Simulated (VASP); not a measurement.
VASP runs on Ru (hcp) share one base input (PBE GGA, plane waves, VASP's PBE PAW potentials (set 64)) and change the settings named in each case.

### KPOINTS
```
Automatic mesh
0
Gamma
14 14 8
0 0 0
```

**POSCAR**
```
Ru
1
    1.3178820000    -2.3175950000     0.0000000000
    1.3178820000     2.3175950000     0.0000000000
    0.0000000000     0.0000000000     4.2814260000
Ru
2
Direct
  0.3333330000   0.6666670000   0.2500000000
  0.6964450000   0.3631110000   0.7500000000
```

INCAR:
```
SYSTEM=Ru
PREC=Accurate; ENCUT=400; LREAL=.FALSE.
LASPH=.TRUE.
EDIFF=1E-6; NELM=100; ALGO=Normal
LMAXMIX=4
ISMEAR=1; SIGMA=0.1
GGA=PE
ISIF=2
LWAVE=.FALSE.; LCHARG=.FALSE.
```

POTCAR, in this order: Ru_pv (PBE.64 set). Program: vasp_std.

```json
[
 {"change": "base run", "E(σ→0) (eV/atom)": "-9.1738", "pressure (GPa)": "17.47", "largest force (eV/Å)": "0.553"},
 {"change": "AGGAC = 0.0, GGA = BO, LUSE_VDW = .TRUE., PARAM1 = 0.1833333333, PARAM2 = 0.22", "E(σ→0) (eV/atom)": "-5.9348", "pressure (GPa)": "18.74", "largest force (eV/Å)": "0.558"},
 {"change": "GGA removed, LMIXTAU = .TRUE., METAGGA = TPSS", "E(σ→0) (eV/atom)": "-17.8009", "pressure (GPa)": "14.87", "largest force (eV/Å)": "0.577"},
 {"change": "GGA = 91", "E(σ→0) (eV/atom)": "-9.1484", "pressure (GPa)": "19.49", "largest force (eV/Å)": "0.555"},
 {"change": "IVDW = 11", "E(σ→0) (eV/atom)": "-9.7541", "pressure (GPa)": "8.92", "largest force (eV/Å)": "0.556"},
 {"change": "IVDW = 12", "E(σ→0) (eV/atom)": "-9.8227", "pressure (GPa)": "9.21", "largest force (eV/Å)": "0.553"}
]
```
 Energies of different potentials or functionals have different zeros.

Left out are runs that ran out of time, are held back, or changed the cell or the kind of run, fixed moments of cells without a moment, rows past the twelfth, gaps on odd meshes, pressures of charged cells and columns that move by less than the noise.

The compound is Ru in the hcp structure. The cell was not relaxed at this level, it is distorted from the ideal structure.
